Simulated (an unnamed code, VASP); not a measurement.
## Cross-check of Al2AsNO2 (Al2O2 under honeycomb AsN, AB) between VASP and the unnamed code

Aim: how closely do two programs agree when they are given the same cell, functional and k mesh? Of the first pair: The structure shown is the start of the unnamed-code relaxation below; VASP solves that cell, so the two are compared at the walk's first step.

Calculated with the unnamed code; plane waves, with VASP 6.6.1 beside it; PBE with D3(BJ).

### Step 1. Set-up

The cell holds 6 atoms: 2 O, 2 Al, 1 N and 1 As. Its edges and angles: a = 2.972 Å, b = 2.972 Å, c = 47.191 Å, α = 90.0°, β = 90.0°, γ = 120.0°. Vacuum lies along c.

### Step 2. The unnamed code: relaxation, PBE with D3(BJ)

The unnamed code runs on its default PAW (the set named soft_2) files.

The two programs are compared at the cell with which this relaxation starts, whose forces are those of its first step.

input.yaml reads:

```yaml
crystal:
  lattice:
    - [2.972, 0.0, 0.0]
    - [-1.486, 2.5738275, 0.0]
    - [0.0, 0.0, 47.1911426367]
  atoms:
    - { symbol: O, position: [0.3333333333, 0.6666666667, 0.414272656] }
    - { symbol: Al, position: [0.0, 0.0, 0.4317668566] }
    - { symbol: Al, position: [0.0, 0.0, 0.4830476663] }
    - { symbol: O, position: [0.3333333333, 0.6666666667, 0.5005418669] }
    - { symbol: "N", position: [0.0, 0.0, 0.5651726393] }
    - { symbol: As, position: [0.6666666667, 0.3333333333, 0.585727344] }
  periodic: [true, true, false]
kpoints:
  mp_grid: { grid: [12, 12, 1] }
hamiltonian:
  xc: pbe
  dispersion: d3bj
scf:
  occupations: { method: fermi_dirac, width: 0.05 }
  convergence: { dr2_threshold: 1.0e-09 }
relax:
  f_tol: 0.004
  max_steps: 90
  cell: {}
output:
  write_potential: true
  write_density: true
  volumetric_format: npy
```

On the command line:

```sh
$ dft run input.yaml --threads 4 --pin off --max-ram 6144MiB --backend cpu --events-out ev --progress --plain --runs-dir out
```

Numbers of over 12 decimals in the logs are rounded to 6 here.

Output:

```text
Warning: relax.cell: scf.convergence.dr2_threshold = 1e-9 eV is looser than the 1.83323970516e-10 eV advised for a relaxation that steers and ends on the stress (1e-10 eV for each atom of the cell: 6, times the square of relax.cell.stress_2d_tol = 0.05 N/m over 18.1 Å (the atoms' height at the walk's start and 5 Å past either face), 2.764e-2 GPa, over a crystal's default 0.05). What an SCF threshold leaves in a stress goes as its square root, and in the free energy as the threshold itself, and one threshold admits the most on a small cell: [figures from the program's tests cut] Set scf.convergence.dr2_threshold to 1.83323970516e-10 eV or tighter. [rest of the remark cut]
Engine: dft, aarch64-unknown-linux-gnu
Pseudopotentials: kind: paw
Pseudopotential: O, paw, valence charge 6, recommended cutoff 420 eV (normal), O.paw
Pseudopotential: Al, paw, valence charge 3, recommended cutoff 420 eV (normal), Al.paw
Pseudopotential: N, paw, valence charge 5, recommended cutoff 420 eV (normal), N.paw
Pseudopotential: As, paw, valence charge 15, recommended cutoff 420 eV (normal), As.paw
Functional definition: PBE
  parameter kappa = 0.804
  parameter beta = 0.066725
  exchange = pbe_x(kappa = kappa, mu = beta*pi^2/3)
  correlation = pbe_c(beta = beta)
Crystal: 6 atoms, lattice volume = 360.985 Å³
Basis set: ecut = 420 eV, 6877 PW (Γ), exchange–correlation on 40×40×640 points (8 copies of the dense FFT grid, shifted against one another)
Bands: 25, of which v1, the nominal top of the filled ones, is band 19 counted from 1 (18 counted from 0)
Symmetry: 6 space group operations
Space group: P3m1 (ITA 156), of the structure as read, at distance tolerance 7.1e-5 Å
k-points: 19 of 144 (time reversal used)
Non-local potential: O, projectors of the file, l = 0: 2, l = 1: 2, l = 2: 1
Non-local potential: Al, projectors of the file, l = 0: 2, l = 1: 2, l = 2: 1
Non-local potential: N, projectors of the file, l = 0: 2, l = 1: 2, l = 2: 1
Non-local potential: As, projectors of the file, l = 0: 2, l = 1: 2, l = 2: 3, l = 3: 1
PAW form: soft (Blöchl's): semilocal exchange-correlation on the pseudo side does not see the compensation charge
PAW one-centre angular grid: O, 110 points (default); XC on 64 Gauss nodes
PAW one-centre angular grid: Al, 110 points (default); XC on 64 Gauss nodes
PAW one-centre angular grid: N, 110 points (default); XC on 64 Gauss nodes
PAW one-centre angular grid: As, 590 points (default); XC on 64 Gauss nodes
Initial density: superposition of atomic densities (neutral atoms: chi_scale 0, normalization atom), corrected by the library's trained network
Initial wavefunctions: pseudopotential atomic-orbital guess
Functional: x = pbe(κ = 0.804, μ = 0.219515), c = pbe(β = 0.066725)
SCF iter   1: F=—  HF=-7453.277910 eV  |F-HF|=—  |Δ(HF+E_count)|=         —  Δρ=3.00e-3  dr2=7.93e-2  ethr=1.77e-3  ⟨swp⟩=14.1  Hψ=3915  notcnv=0
preconditioner: auto → Resta (q_TF=auto, 1.875 Å⁻¹)  ε∞=1.8  [insulator: Δε(μ)=1.096 eV  Ē_g=11.859 eV  σ=0.050 eV  W_gap=1.00  n_scr=28 (ndim 8)  ℏωp=10.3 eV  f_vac=0.748  D(μ)=0.00/eV (n_scr^D=0)  ε∞_Penn≈1.8  vacuum switching on, ρ_ref=1.0e-2 e/Å³]
SCF iter   2: F=—  HF=-7453.266771 eV  |F-HF|=—  |Δ(HF+E_count)|=   1.11e-2  Δρ=2.36e-3  dr2=3.83e-2  ethr=2.09e-4  ⟨swp⟩=4.3  Hψ=1178  notcnv=0  defer=27
SCF iter   3: F=—  HF=-7453.262255 eV  |F-HF|=—  |Δ(HF+E_count)|=   4.52e-3  Δρ=1.13e-3  dr2=1.11e-2  ethr=1.01e-4  ⟨swp⟩=3.1  Hψ=808  notcnv=0  defer=27
SCF iter   4: F=—  HF=-7453.261534 eV  |F-HF|=—  |Δ(HF+E_count)|=   7.21e-4  Δρ=6.91e-4  dr2=2.27e-3  ethr=2.92e-5  ⟨swp⟩=2.3  Hψ=725  notcnv=0  defer=27
SCF iter   5: F=—  HF=-7453.261374 eV  |F-HF|=—  |Δ(HF+E_count)|=   1.60e-4  Δρ=1.93e-4  dr2=2.09e-4  ethr=5.97e-6  ⟨swp⟩=3.2  Hψ=1034  notcnv=0  defer=21
SCF iter   6: F=—  HF=-7453.261410 eV  |F-HF|=—  |Δ(HF+E_count)|=   3.58e-5  Δρ=1.06e-4  dr2=8.22e-5  ethr=5.50e-7  ⟨swp⟩=3.2  Hψ=879  notcnv=0  defer=21
SCF iter   7: F=—  HF=-7453.261338 eV  |F-HF|=—  |Δ(HF+E_count)|=   7.18e-5  Δρ=4.03e-5  dr2=5.10e-6  ethr=2.16e-7  ⟨swp⟩=2.8  Hψ=700  notcnv=0  defer=21
SCF iter   8: F=—  HF=-7453.261340 eV  |F-HF|=—  |Δ(HF+E_count)|=   2.18e-6  Δρ=1.43e-5  dr2=5.57e-7  ethr=1.34e-8  ⟨swp⟩=3.2  Hψ=913  notcnv=0  defer=21
SCF iter   9: F=—  HF=-7453.261377 eV  |F-HF|=—  |Δ(HF+E_count)|=   3.69e-5  Δρ=2.28e-6  dr2=1.36e-8  ethr=1.46e-9  ⟨swp⟩=3.0  Hψ=968  notcnv=0  defer=22
[...]
SCF iter   3: F=—  HF=-7453.823912 eV  |F-HF|=—  |Δ(HF+E_count)|=   6.53e-6  Δρ=1.83e-5  dr2=1.42e-6  ethr=3.56e-8  ⟨swp⟩=3.0  Hψ=934  notcnv=0
SCF iter   4: F=—  HF=-7453.823947 eV  |F-HF|=—  |Δ(HF+E_count)|=   3.49e-5  Δρ=4.83e-6  dr2=1.53e-7  ethr=3.73e-9  ⟨swp⟩=2.6  Hψ=795  notcnv=0
SCF iter   5: F=—  HF=-7453.823947 eV  |F-HF|=—  |Δ(HF+E_count)|=   2.11e-9  Δρ=1.68e-6  dr2=1.64e-8  ethr=4.04e-10  ⟨swp⟩=3.1  Hψ=850  notcnv=0
SCF iter   6: F=-7453.823947 eV  HF=-7453.823947 eV  |F-HF|=1.12e-8  |Δ(HF+E_count)|=   3.30e-8  Δρ=5.41e-7  dr2=8.99e-10  ethr=2.63e-12  ⟨swp⟩=10.3  Hψ=4125  notcnv=0
SCF 9 converged in 6 iterations: F = -7453.823947 eV  dr2 = 8.99e-10
relax step   9: F+E_penalty+E_count = -7453.82394724 eV  Δ(F+E_penalty+E_count) = -1.098e-4 eV  max|allowed force component| = 5.178e-4 eV/Å  Δτ_max = 0.0007 Å  P = -0.003 N/m  Ω = 357.044 Å³  energy of the carried Pulay correction = +9.915e-5 eV  fix = [c, alpha, beta]  reactions: c -0.000 N/m  (6 SCF iters, accepted)
iter 1 solved again at ethr=2.42e-7 eV; its pass at ethr=3.10e-3 eV (dr2=9.18e-5 eV) is discarded
SCF iter   1: F=—  HF=-7453.823669 eV  |F-HF|=—  |Δ(HF+E_count)|=         —  Δρ=2.67e-6  dr2=3.66e-8  ethr=2.42e-7  ⟨swp⟩=5.3  Hψ=5806  notcnv=0
eigensolver tolerance schedule: the retry pair's looser diagonalisation over-reported the residual by 2511.21 of it (diagonalisation noise at 0.24 of the residual, at the tolerance the schedule requests for it); recorded, not acted on — ethr = c·dr2/N_el stays at c = 1.0e-1
preconditioner: auto → LDOS  [insulator: Δε(μ)=0.252 eV  Ē_g=12.312 eV  σ=0.050 eV  W_gap=0.63  n_scr=28 (ndim 8)  ℏωp=10.4 eV  f_vac=0.759  D(μ)=0.48/eV (n_scr^D=6)  ε∞_Penn≈1.7  β→1.0]
SCF iter   2: F=—  HF=-7453.823839 eV  |F-HF|=—  |Δ(HF+E_count)|=   1.70e-4  Δρ=3.85e-6  dr2=8.58e-8  ethr=9.62e-11  ⟨swp⟩=5.2  Hψ=1579  notcnv=0
SCF iter   3: F=—  HF=-7453.823839 eV  |F-HF|=—  |Δ(HF+E_count)|=   1.30e-8  Δρ=1.47e-6  dr2=1.46e-8  ethr=9.62e-11  ⟨swp⟩=2.5  Hψ=789  notcnv=0
SCF iter   4: F=—  HF=-7453.823839 eV  |F-HF|=—  |Δ(HF+E_count)|=  2.63e-10  Δρ=1.06e-6  dr2=7.51e-9  ethr=3.85e-11  ⟨swp⟩=3.1  Hψ=803  notcnv=0
SCF iter   5: F=—  HF=-7453.823839 eV  |F-HF|=—  |Δ(HF+E_count)|=  4.60e-10  Δρ=5.08e-7  dr2=2.03e-9  ethr=1.98e-11  ⟨swp⟩=1.9  Hψ=597  notcnv=0
SCF iter   6: F=-7453.823839 eV  HF=-7453.823839 eV  |F-HF|=5.73e-11  |Δ(HF+E_count)|=  9.73e-11  Δρ=1.65e-7  dr2=1.45e-10  ethr=2.63e-12  ⟨swp⟩=16.7  Hψ=3877  notcnv=0
SCF 10 converged in 6 iterations: F = -7453.823839 eV  dr2 = 1.45e-10
relax step  10: F+E_penalty+E_count = -7453.82383863 eV  Δ(F+E_penalty+E_count) = +1.086e-4 eV  max|allowed force component| = 5.217e-4 eV/Å  Δτ_max = 0.0000 Å  P = -0.005 N/m  Ω = 357.044 Å³  fix = [c, alpha, beta]  reactions: c -0.000 N/m  stress off target by 4.70e-3 N/m on what of the cell is left free  SCF on the basis re-selected at this cell (its energy is not comparable with the rows above)  (6 SCF iters)
basis re-selected at this cell: Δ(F+E_penalty+E_count) = +1.086e-4 eV, ΔP = -0.001 N/m vs the last step (what re-selecting the basis moved, of the pressure what is left beyond the Pulay correction that the steps carried, after the strain that the cell walked since its last selection, with what the two solves' SCF thresholds leave and, on support functions, any second-order correction that the steps lacked; it is no m [...]
WARN: The output density's exchange-correlation potential varies sharply where the density is thin. Do not read a vacuum level from v_tot or v_xc, or from such a field of the output density. On a cell that repeats whose density bears no net charge and no dipole along the vacuum's axis use v_es (v_loc + v_h of the components); under efield.dipole_correction with no amplitude use v_es + v_field, which holds any externa [...]
SCF converged after 6 iterations
Free energy (F): -7453.823839 eV
Harris-Foulkes:  -7453.823839 eV  (|F-HF|=5.73e-11)
Internal energy: -7453.819768 eV  (E = F + TS)
E sigma→0 (E₀):  -7453.821803 eV
Entropy (-TS):   -0.004071 eV (-0.678 meV/atom)
Fermi energy:    -4.406814 eV
--- Per-component energies (eV) ---
  E_band       = -780.073728
  E_kinetic    = 634.815323
  E_local      = -148902.477887  (includes V_loc(G=0)·N_el)
  E_nonlocal   = -507.000748
  E_hartree    = 74132.741959
  E_xc         = -367.380160
  E_vxc        = -403.109710  (∫ρ·V_xc dr)
  E_paw        = -3214.732459  (= ΣΔE_a)
  E_vpaw       = 132.211663  (= ΣTr[D̂ρ^β])
  E_aug_tail   = 0.005100  (compensation charges beyond the density's cutoff)
  E_ewald      = 70771.277435
  E_disp       = -1.068330  (pairwise vdW)
  E_smearing   = -0.004071  (= −TS)
  E_closure    = 0.000000  (closes the sum)
  Σ components = -7453.823839   (vs F -7453.823839, Δ=0.00e0)
--- Forces (eV/Å), atoms counted from 1 ---
  atom   1  O      0.00000000     0.00000000     0.00013593
  atom   2  Al     0.00000000    -0.00000000    -0.00052166
  atom   3  Al     0.00000000    -0.00000000     0.00023106
  atom   4  O      0.00000000     0.00000000     0.00004698
  atom   5  N      0.00000000     0.00000000    -0.00001304
  atom   6  As     0.00000000     0.00000000     0.00012107
  max |Σ_I F_I| component: 3.37e-7 eV/Å
--- 2D stress c σ (N/m, compression-positive) ---
       -0.004703      -0.000000      -0.000000
        0.000000      -0.004703      -0.000000
       -0.000000      -0.000000      -0.000000
  P = ½ c Tr σ = -0.0047 N/m
--- Band table (eV; the first three rows and the last of 19) ---
  k-point 0: bands = [... 15 lower, -7.8675, -7.8675, -7.1906, -6.2236, -3.6548, -2.3942, -0.9229, -0.3341, ... 2 higher]
  k-point 1: bands = [... 15 lower, -8.5983, -8.0286, -6.9859, -6.1511, -3.1411, -2.0764, -0.7624, -0.3348, ... 2 higher]
  k-point 2: bands = [... 15 lower, -9.0422, -8.4303, -6.6764, -6.0100, -2.5572, -1.3597, -1.1084, -0.1636, ... 2 higher]
  k-point 18: bands = [... 15 lower, -8.7996, -8.4701, -7.6607, -4.3132, -3.6027, -2.8241, -1.0942, 0.1436, ... 2 higher]
  the weakly bound empty levels are not read free of the cell's end (no_gap_told)
--- Relaxed structure (8 steps of the walk, 8 accepted, 2 SCFs on fresh bases) ---
  F+E_penalty+E_count = -7453.82383863 eV   max|allowed force component| = 5.217e-4 eV/Å   (the final SCF, on the basis selected at the relaxed cell)
  cell:  # Å, volume = 357.0438 Å³
    - [2.955733, -1.2040092988171414e-18, 0]
    - [-1.477866, 2.559740, 0]
    - [0, 0, 47.1911426367]
  atoms:
    - { symbol: O, position: [0.333333, 0.666667, 0.419162] }
    - { symbol: Al, position: [-1.0586027248461358e-17, -1.8503717079240083e-17, 0.433256] }
    - { symbol: Al, position: [-5.611266305585089e-18, -1.8503717079240095e-17, 0.488769] }
    - { symbol: O, position: [0.333333, 0.666667, 0.502223] }
    - { symbol: N, position: [-2.021158543666756e-17, -1.8503717079240022e-17, 0.558471] }
    - { symbol: As, position: [0.666667, 0.333333, 0.578648] }
```

Run time: 53 s. Hardware: 4 threads of Arm Neoverse V1, shared host; peak memory 0.72 GiB.

In the SCF lines HF is the Harris–Foulkes energy and dr2 the Hartree energy of the density residual, in eV; the loop may stop once dr2 is under the threshold and the program's other checks hold. Hψ counts applications of the Hamiltonian.

[end of part 1 of 2]

[Lines on the potential files, build, host, timing and source positions are cut from VASP's logs without a mark.]

[Logs are printed without paths, hosts, clocks, repeated set-up lines and the standing remarks that a program may print on its own settings, such as how far it seeks lower states.]

[Hosts, paths, dates, database ids (printed as entryN), source tags and the programs' standing remarks are cut or masked in the printed files.]

[VASP runs that did not converge can be left out without a line of their own.]
